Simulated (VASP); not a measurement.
A cell of Ru (hcp) near equilibrium:

```xyz
2
Lattice="1.3596 -2.3549 0.0000 1.3596 2.3549 0.0000 0.0000 0.0000 4.2856" Properties=species:S:1:pos:R:3 pbc="T T T"
Ru     1.3596     0.7850     1.0714
Ru     1.3596    -0.7850     3.2142
```

These are PBE GGA, VASP's PBE PAW potentials (set 64) (plane waves; VASP) values and carry that method's errors.

```
run               ΔE (meV/atom)    σxx    σyy     σzz  largest shear component, with its sign (GPa)  largest force (eV/Å)
----------------  -------------  -----  -----  ------  --------------------------------------------  --------------------
as it is                    0.0   1.02   1.02    1.04                                          0.00                 0.000
after one change           11.5  -4.06  -9.15  -10.28                                          0.00                 0.062
```
Stress is in GPa, positive when the cell is compressed.

### Question
What was changed between the two runs?
(A) uniaxial strain of +0.5 % along x
(B) biaxial strain of +1.5 % in the yz plane
(C) isotropic strain of -4.0 %
(D) biaxial strain of -1.0 % in the yz plane

### Answer
B, biaxial strain of +1.5 % in the yz plane

The compound is Ru in the hcp structure.
